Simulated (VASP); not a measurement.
These are LDA (Ceperley-Alder, Perdew-Zunger), VASP's LDA PAW potentials (set 64) (plane waves; VASP) values and carry that method's errors.

Input for VASP

**KPOINTS**
```
Automatic mesh
0
Gamma
11 11 11
0 0 0
```

**INCAR**
```
SYSTEM=MnPd
PREC=Accurate; ENCUT=530; LREAL=.FALSE.
LASPH=.TRUE.
EDIFF=1E-7; NELM=100; ALGO=Normal
LMAXMIX=4
ISMEAR=1; SIGMA=0.1
IBRION=6; NSW=1; ISIF=3
POTIM=0.015; NFREE=2
LWAVE=.FALSE.; LCHARG=.FALSE.
```

POSCAR:
```
MnPd
1
    2.9165446630     0.0000000000     0.0000000000
    0.0000000000     2.9165446630     0.0000000000
    0.0000000000     0.0000000000     2.9165446630
Mn Pd
1 1
Direct
  0.0000000000   0.0000000000   0.0000000000
  0.5000000000   0.5000000000   0.5000000000
```

POTCAR, in this order: Mn_pv Pd (LDA.64 set). Program: vasp_std.

Output

File OUTCAR:
```


   1 f  =    5.865838 THz    36.856148 2PiTHz  195.663301 cm-1    24.259147 meV

   2 f  =    5.865838 THz    36.856148 2PiTHz  195.663301 cm-1    24.259147 meV

   3 f  =    5.865838 THz    36.856148 2PiTHz  195.663301 cm-1    24.259147 meV

   4 f/i=    0.001267 THz     0.007959 2PiTHz    0.042252 cm-1     0.005239 meV

   5 f/i=    0.001267 THz     0.007959 2PiTHz    0.042252 cm-1     0.005239 meV

   6 f/i=    0.001267 THz     0.007959 2PiTHz    0.042252 cm-1     0.005239 meV

 ELASTIC MODULI CONTR FROM IONIC RELAXATION (kBar)
 Direction    XX          YY          ZZ          XY          YZ          ZX
 --------------------------------------------------------------------------------
 XX           0.0000      0.0000      0.0000      0.0000      0.0000      0.0000
 YY           0.0000      0.0000      0.0000      0.0000      0.0000      0.0000
 ZZ           0.0000      0.0000      0.0000      0.0000      0.0000      0.0000
 XY           0.0000      0.0000      0.0000      0.0000      0.0000      0.0000
 YZ           0.0000      0.0000      0.0000      0.0000      0.0000      0.0000
 ZX           0.0000      0.0000      0.0000      0.0000      0.0000      0.0000
 --------------------------------------------------------------------------------

 TOTAL ELASTIC MODULI (kBar)
 Direction    XX          YY          ZZ          XY          YZ          ZX
 --------------------------------------------------------------------------------
 XX        1410.4139   3175.9719   3175.9719     -0.0000      0.0000      0.0000
 YY        3175.9719   1410.4139   3175.9719      0.0000     -0.0000     -0.0000
 ZZ        3175.9719   3175.9719   1410.4139      0.0000     -0.0000      0.0000
 XY          -0.0000      0.0000      0.0000   1479.5346      0.0000      0.0000
 YZ           0.0000     -0.0000     -0.0000      0.0000   1479.5346      0.0000
 ZX           0.0000     -0.0000      0.0000      0.0000      0.0000   1479.5346
 --------------------------------------------------------------------------------
```
(Selected blocks of OUTCAR.)

Finite-difference elastic constants of metals are sensitive to mesh and smearing; shear constants can be off by tens of GPa.

The structure comes from a computed database's MnPd entry (Pm-3m); how it stands against other phases isn't given here. It was relaxed first, which changed the volume by -18 %. The run is not spin-polarised, so no magnetic state was tried. The electron count is odd and the run is not spin-polarised, which forces a metal.
